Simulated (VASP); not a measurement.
These are PBEsol GGA, VASP's PBE PAW potentials (set 64) (plane waves; VASP) values and carry that method's errors.

VASP ran on this input.

POSCAR:
```
BaLiF3
1
    3.9721025115     0.0000000000     0.0000000000
    0.0000000000     3.9721025115     0.0000000000
    0.0000000000     0.0000000000     3.9721025115
Ba Li F
1 1 3
Direct
  0.0000000000   0.0000000000   0.0000000000
  0.5000000000   0.5000000000   0.5000000000
  0.0000000000   0.5000000000   0.5000000000
  0.5000000000   0.0000000000   0.5000000000
  0.5000000000   0.5000000000   0.0000000000
```

**KPOINTS**
```
k-points along high-symmetry lines
15
Line-mode
Reciprocal
  0.000000   0.000000   0.000000 ! GAMMA
  0.000000   0.500000   0.000000 ! X

  0.000000   0.500000   0.000000 ! X
  0.500000   0.500000   0.000000 ! M

  0.500000   0.500000   0.000000 ! M
  0.000000   0.000000   0.000000 ! GAMMA

  0.000000   0.000000   0.000000 ! GAMMA
  0.500000   0.500000   0.500000 ! R

  0.500000   0.500000   0.500000 ! R
  0.000000   0.500000   0.000000 ! X

  0.500000   0.500000   0.500000 ! R
  0.500000   0.500000   0.000000 ! M
```

INCAR:
```
SYSTEM = BaLiF3
PREC = Accurate
ENCUT = 520
EDIFF = 1E-7
NELM = 100
ALGO = Normal
LREAL = .FALSE.
LASPH = .TRUE.
ISMEAR = 0
SIGMA = 0.05
GGA = PS
LMAXMIX = 4
LWAVE = .FALSE.
LCHARG = .FALSE.
LORBIT = 11
ICHARG = 11
```

POTCAR, in this order: Ba_sv Li_sv F (PBE.64 set). Program: vasp_std. Read from the step before: CHGCAR.

Output of the run:

File OUTCAR:
```
 ion  position               nearest neighbor table
   1  0.000  0.000  0.000-   3 2.81   4 2.81   5 2.81   3 2.81   4 2.81   3 2.81   5 2.81   3 2.81
                             4 2.81   5 2.81   4 2.81   5 2.81   2 3.44   2 3.44   2 3.44   2 3.44
   2  0.500  0.500  0.500-   3 1.99   4 1.99   5 1.99   5 1.99   4 1.99   3 1.99   1 3.44   1 3.44
                             1 3.44   1 3.44   1 3.44   1 3.44   1 3.44   1 3.44
   3  0.000  0.500  0.500-   2 1.99   2 1.99   1 2.81   1 2.81   1 2.81   1 2.81
   4  0.500  0.000  0.500-   2 1.99   2 1.99   1 2.81   1 2.81   1 2.81   1 2.81
   5  0.500  0.500  0.000-   2 1.99   2 1.99   1 2.81   1 2.81   1 2.81   1 2.81
  LATTYP: Found a simple cubic cell.
 ALAT       =     3.9721025115
 Subroutine PRICEL returns:
 Original cell was already a primitive cell.
 Subroutine GETGRP returns: Found 48 space group operations
The static configuration has the point symmetry O_h .
The dynamic configuration has the point symmetry O_h .
 Subroutine INISYM returns: Found 48 space group operations
   k-points           NKPTS =     90   k-points in BZ     NKDIM =     90   number of bands    NBANDS=     21
   number of dos      NEDOS =    301   number of ions     NIONS =      5
   total plane-waves  NPLWV =  27000
   dimension x,y,z NGX =    30 NGY =   30 NGZ =   30
   dimension x,y,z NGXF=    60 NGYF=   60 NGZF=   60
   ions per type =               1   1   3
   PREC   = accura    normal or accurate (medium, high low for compatibility)
   ISTART =      0    job   : 0-new  1-cont  2-samecut
   ICHARG =     11    charge: 1-file 2-atom 10-const
   ISPIN  =      1    spin polarized calculation?
   LNONCOLLINEAR =      F non collinear calculations
   LSORBIT =      F    spin-orbit coupling
   INIWAV =      1    electr: 0-lowe 1-rand  2-diag
   ENCUT  =  520.0 eV  38.22 Ry    6.18 a.u.   7.39  7.39  7.39*2*pi/ulx,y,z
   NELM   =    100;   NELMIN=  2; NELMDL= -5     # of ELM steps
   EDIFF  = 0.1E-06   stopping-criterion for ELM
   LREAL  =      F    real-space projection
   NLSPLINE    = F    spline interpolate recip. space projectors
   LMAXMIX     =    4 max onsite mixed and CHGCAR
   VOSKOWN=      0    Vosko Wilk Nusair interpolation
   EDIFFG = 0.1E-05   stopping-criterion for IOM
   NSW    =      0    number of steps for IOM
   NBLOCK =      1;   KBLOCK =      1    inner block; outer block
   IBRION =     -1    ionic relax: 0-MD 1-quasi-New 2-CG
   NFREE  =      0    steps in history (QN), initial steepest desc. (CG)
   ISIF   =      2    stress and relaxation
   ISYM   =      2    0-nonsym 1-usesym 2-fastsym
   TEIN   =    0.0    initial temperature
   TEBEG  =    0.0;   TEEND  =   0.0 temperature during run
   SMASS  =  -3.00    Nose mass-parameter (am)
   PSTRESS=    0.0 pullay stress
   NELECT =      34.0000    total number of electrons
   EFERMI =   0.00;   METHOD = LEGACY
   ISMEAR =     0;   SIGMA  =   0.05  broadening in eV -4-tet -1-fermi 0-gaus
   IALGO  =     38    algorithm
   LDIAG  =      T    sub-space diagonalisation (order eigenvalues)
   IMIX   =      4    mixing-type and parameters
     AMIX     =   0.40;   BMIX     =  1.00
     AMIX_MAG =   1.60;   BMIX_MAG =  1.00
     AMIN     =   0.10
   GGA     = PS    functional components
   VOSKOWN =     0    Vosko Wilk Nusair interpolation
   LHFCALC =     F    Hartree Fock is set to
   LHFONE  =     F    Hartree Fock one center treatment
   AEXX    =    0.0000 exact exchange contribution
   IVDW    =     0    specifies the selected vdW correction
   LEPSILON=     F    determine dielectric tensor
   LRPA    =     F    only Hartree local field effects (RPA)
  energy-cutoff  :      520.00
  volume of cell :       62.67
      direct lattice vectors                 reciprocal lattice vectors
     3.972102512  0.000000000  0.000000000     0.251755839  0.000000000  0.000000000
     0.000000000  3.972102512  0.000000000     0.000000000  0.251755839  0.000000000
     0.000000000  0.000000000  3.972102512     0.000000000  0.000000000  0.251755839
 k-point     1 :   0.0000 0.0000 0.0000  plane waves:    1743
 k-point     2 :   0.0000 0.0357 0.0000  plane waves:    1743
 k-point     3 :   0.0000 0.0714 0.0000  plane waves:    1723
 k-point     4 :   0.0000 0.1071 0.0000  plane waves:    1715
 k-point     5 :   0.0000 0.1429 0.0000  plane waves:    1699
...
```

File OSZICAR:
```
       N       E                     dE             d eps       ncg     rms          rms(c)
DAV:   1     0.240607798699E+03    0.24061E+03   -0.18882E+04  3780   0.165E+03
DAV:   2    -0.117426174773E+02   -0.25235E+03   -0.24490E+03  4997   0.359E+02
DAV:   3    -0.258899430382E+02   -0.14147E+02   -0.14108E+02  5753   0.822E+01
DAV:   4    -0.267833561722E+02   -0.89341E+00   -0.89299E+00  5875   0.128E+01
DAV:   5    -0.267934708763E+02   -0.10115E-01   -0.10115E-01  4989   0.132E+00
DAV:   6    -0.267935708202E+02   -0.99944E-04   -0.99940E-04  4801   0.136E-01
DAV:   7    -0.267935733713E+02   -0.25511E-05   -0.25511E-05  5282   0.180E-02
DAV:   8    -0.267935734227E+02   -0.51385E-07   -0.51410E-07  4230   0.254E-03
   1 F= -.26793573E+02 E0= -.26793573E+02  d E =-.921161E-18
```

**OUTCAR**
```
 val. band max:       -0.5516360318   @ k =   0.0000   0.0000   0.0000

 cond. band min:       5.9717759173   @ k =   0.0000   0.0000   0.0000



 k-point     1 :       0.0000    0.0000    0.0000
  band No.  band energies     occupation
      1     -40.6057      2.00000
      2     -24.0856      2.00000
      3     -20.0807      2.00000
      4     -19.7043      2.00000
      5     -19.7043      2.00000
      6      -9.0595      2.00000
      7      -9.0595      2.00000
      8      -9.0595      2.00000
      9      -2.4670      2.00000
     10      -2.4670      2.00000
     11      -2.4670      2.00000
     12      -1.3925      2.00000
     13      -1.3925      2.00000
     14      -1.3925      2.00000
     15      -0.5516      2.00000
     16      -0.5516      2.00000
     17      -0.5516      2.00000
     18       5.9718      0.00000
     19       5.9718      0.00000
     20       7.5107      0.00000
     21       9.2867      0.00000

 k-point     2 :       0.0000    0.0357    0.0000
  band No.  band energies     occupation
      1     -40.6057      2.00000
      2     -24.0836      2.00000
      3     -20.0820      2.00000
      4     -19.7071      2.00000
      5     -19.7042      2.00000
      6      -9.0588      2.00000
      7      -9.0570      2.00000
      8      -9.0570      2.00000
      9      -2.4690      2.00000
     10      -2.4690      2.00000
     11      -2.4646      2.00000
     12      -1.3997      2.00000
     13      -1.3963      2.00000
     14      -1.3963      2.00000
     15      -0.5647      2.00000
     16      -0.5558      2.00000
     17      -0.5558      2.00000
     18       5.9896      0.00000
     19       5.9978      0.00000
     20       7.5382      0.00000
     21       9.2926      0.00000

 k-point     3 :       0.0000    0.0714    0.0000
  band No.  band energies     occupation
      1     -40.6056      2.00000
      2     -24.0777      2.00000
      3     -20.0858      2.00000
      4     -19.7148      2.00000
...
```

The density is held fixed in this step, so its total energy and stress have no physical meaning. Unless said otherwise, spin-orbit coupling is left out, though it shifts the bands of the heavy elements here.

The structure comes from a computed database's BaLiF3 entry (Pm-3m); how it stands against other phases isn't given here. It was relaxed first.
